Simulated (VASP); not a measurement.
Here is the system:

```yaml
crystal:
  lattice:
    - [4.13806, 0.00000, 0.00000]
    - [0.00000, 4.13806, 0.00000]
    - [0.00000, 0.00000, 4.13806]
  atoms:
    - { symbol: Sr, position: [0.50000, 0.50000, 0.50000] }
    - { symbol: Hf, position: [0.00000, 0.00000, 0.00000] }
    - { symbol: O, position: [0.00000, 0.50000, 0.00000] }
    - { symbol: O, position: [0.50000, 0.00000, 0.00000] }
    - { symbol: O, position: [0.00000, 0.00000, 0.50000] }
```

These are modified Becke-Johnson potential (mBJ) with spin-orbit coupling, VASP's PBE PAW potentials (set 64) (plane waves; VASP 6.6.1) values and carry that method's errors. Numerical set-up: 500 eV cut-off, 4×4×4 Γ-centred mesh, Gaussian smearing of 0.050 eV, potentials Sr_sv Hf_pv O.

mBJ is a potential without an energy functional, so only the levels count.

**Question.** Estimate the band gap (over mesh and band path) with the smallest direct gap where there is one.

**Answer.** 
```yaml
band gap (over mesh and band path): 5.08 eV
smallest direct gap (over mesh and band path): 5.44 eV
```

The structure comes from a computed database's SrHfO3 entry (Pm-3m); how it stands against other phases isn't given here. It was relaxed first. The cell's shape comes from a PBE relaxation.
